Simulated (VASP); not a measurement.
Level of theory: PBE GGA, VASP's PBE PAW potentials (set 64) (plane waves; VASP).

The input files of a VASP run:

File KPOINTS:
```
Automatic mesh
0
G
  16 16 16
0 0 0
```

POSCAR:
```
Ni
1
    0.0000000000     1.7554010000     1.7979990000
    1.7951370000     0.0000000000     1.7979990000
    1.7951370000     1.7554010000     0.0000000000
Ni
1
Direct
  0.0000000000   0.0000000000   0.0000000000
```

INCAR:
```
! general
SYSTEM  = Ni
PREC    = Accurate
ENCUT   = 400
LREAL   = .FALSE.
LASPH   = .TRUE.

! electronic loop
EDIFF   = 1E-6
NELM    = 100
ALGO    = Conjugate
LMAXMIX = 4

! smearing
ISMEAR  = 1
SIGMA   = 0.1

! functional
GGA     = PE

! spin
ISPIN   = 2
MAGMOM  = 0.8

! ions
ISIF    = 2

! output
LWAVE   = .FALSE.
LCHARG  = .FALSE.
LORBIT  = 10
```

POTCAR, in this order: Ni (PBE.64 set). Program: vasp_std.

The run wrote:

File OSZICAR:
```
       N       E                     dE             d eps       ncg     rms           ort
DAV:   1     0.186381772524E+02    0.18638E+02   -0.44528E+03  5589   0.145E+03
DAV:   2    -0.615682054616E+01   -0.24795E+02   -0.23856E+02  5589   0.150E+02
DAV:   3    -0.647864310666E+01   -0.32182E+00   -0.32112E+00  5589   0.222E+01
DAV:   4    -0.648161412925E+01   -0.29710E-02   -0.29707E-02  5589   0.189E+00
DAV:   5    -0.648169314426E+01   -0.79015E-04   -0.79013E-04  5589   0.259E-01
SDA:   6    -0.215187493607E+01    0.43298E+01   -0.79013E-04  5589   0.225E+02   0.000E+00
CGA:   7    -0.510188166218E+01   -0.29500E+01   -0.29233E+01  5589   0.690E+00  -0.132E-01
CGA:   8    -0.543528280227E+01   -0.33340E+00   -0.34388E+00  5589   0.125E+00  -0.231E-01
CGA:   9    -0.545361369020E+01   -0.18331E-01   -0.18326E-01  5589   0.111E-01   0.103E-03
CGA:  10    -0.545786355683E+01   -0.42499E-02   -0.42488E-02  5589   0.339E-02   0.407E-05
CGA:  11    -0.545858208707E+01   -0.71853E-03   -0.71839E-03  5589   0.109E-02  -0.714E-05
CGA:  12    -0.545902245608E+01   -0.44037E-03   -0.44130E-03  5589   0.277E-03  -0.556E-05
CGA:  13    -0.545912886845E+01   -0.10641E-03   -0.10627E-03  5589   0.260E-03   0.100E-05
CGA:  14    -0.545920618064E+01   -0.77312E-04   -0.77280E-04  5589   0.222E-04   0.826E-06
CGA:  15    -0.545921414382E+01   -0.79632E-05   -0.79536E-05  5589   0.118E-04   0.974E-07
CGA:  16    -0.545921710014E+01   -0.29563E-05   -0.29583E-05  5589   0.295E-05   0.692E-07
CGA:  17    -0.545921897341E+01   -0.18733E-05   -0.20701E-05  5589   0.180E-05  -0.472E-06
CGA:  18    -0.545921933873E+01   -0.36532E-06   -0.35484E-06  5589   0.655E-06  -0.137E-06
   1 F= -.54592193E+01 E0= -.54593824E+01  d E =0.489282E-03  mag=     0.6043
```

**OUTCAR**
```
------------------------ aborting loop because EDIFF is reached ----------------------------------------
  FORCE on cell =-STRESS in cart. coord.  units (eV):
  Direction    XX          YY          ZZ          XY          YZ          ZX
  --------------------------------------------------------------------------------------
  Total       -0.6047372     -0.4558252     -0.6186359     -0.0000000      0.0000000      0.0000000
  in kB      -85.5035042    -64.4489065    -87.4686315     -0.0000000      0.0000000      0.0000000
  external PRESSURE =     -79.1403474 kB  Pullay stress =       0.0000000 kB
  volume of cell :       11.33
      direct lattice vectors                 reciprocal lattice vectors
     0.000000000  1.755401000  1.797999000    -0.278530274  0.284835203  0.278086918
     1.795137000  0.000000000  1.797999000     0.278530274 -0.284835203  0.278086918
     1.795137000  1.755401000  0.000000000     0.278530274  0.284835203 -0.278086918
 POSITION                                       TOTAL-FORCE (eV/Angst)
 -----------------------------------------------------------------------------------
      0.00000      0.00000      0.00000         0.000000      0.000000     -0.000000
 -----------------------------------------------------------------------------------
    total drift:                                0.000000      0.000000     -0.000000
  FREE ENERGIE OF THE ION-ELECTRON SYSTEM (eV)
  ---------------------------------------------------
  free  energy   TOTEN  =        -5.4592193387 eV

  energy  without entropy=       -5.4597086208  energy(sigma->0) =       -5.45938243

 total charge

# of ion       s       p       d       tot
------------------------------------------
    1        0.480   0.462   8.296   9.238

 magnetization (x)

# of ion       s       p       d       tot
------------------------------------------
    1       -0.007  -0.024   0.651   0.620
```
(Selected blocks of OUTCAR.)

File OUTCAR:
```
 val. band max:        8.8294134365   @ k =  -0.3125   0.3750   0.0625

 cond. band min:       8.8300020995   @ k =   0.3750   0.0000   0.1875


 Fermi energy:         8.8294117187

 spin component 1

 k-point     1 :       0.0000    0.0000    0.0000
  band No.  band energies     occupation
      1       0.0840      1.00000
      2       6.4473      1.00000
      3       6.4568      1.00000
      4       6.5836      1.00000
      5       7.5413      1.00000
      6       7.6859      1.00000
      7      32.2042      0.00000
      8      35.6672      0.00000
      9      35.6884      0.00000

 k-point     2 :       0.0625    0.0000    0.0000
  band No.  band energies     occupation
      1       0.2324      1.00000
      2       6.4333      1.00000
      3       6.4845      1.00000
      4       6.5968      1.00000
      5       7.5299      1.00000
      6       7.6703      1.00000
      7      31.6356      0.00000
      8      34.0229      0.00000
      9      35.3403      0.00000

 k-point     3 :       0.1250    0.0000    0.0000
  band No.  band energies     occupation
      1       0.6696      1.00000
      2       6.3538      1.00000
      3       6.5639      1.00000
      4       6.6618      1.00000
      5       7.5117      1.00000
      6       7.6370      1.00000
      7      29.1367      0.00000
      8      33.1157      0.00000
      9      34.7473      0.00000

 k-point     4 :       0.1875    0.0000    0.0000
  band No.  band energies     occupation
      1       1.3674      1.00000
      2       6.2456      1.00000
      3       6.6400      1.00000
      4       6.7437      1.00000
      5       7.5343      1.00000
      6       7.6278      1.00000
      7      25.9616      0.00000
      8      32.7172      0.00000
      9      33.9579      0.00000

 k-point     5 :       0.2500    0.0000    0.0000
  band No.  band energies     occupation
      1       2.2581      1.00000
...
```

The all-band solver leaves the empty bands unoptimised.

The compound is Ni in the fcc structure. The cell is strained from cubic to face-centred orthorhombic (Fmmm) and was not relaxed at this level. The run is one of a series of settings (ALGO = Conjugate against the base run), some of them coarse on purpose.
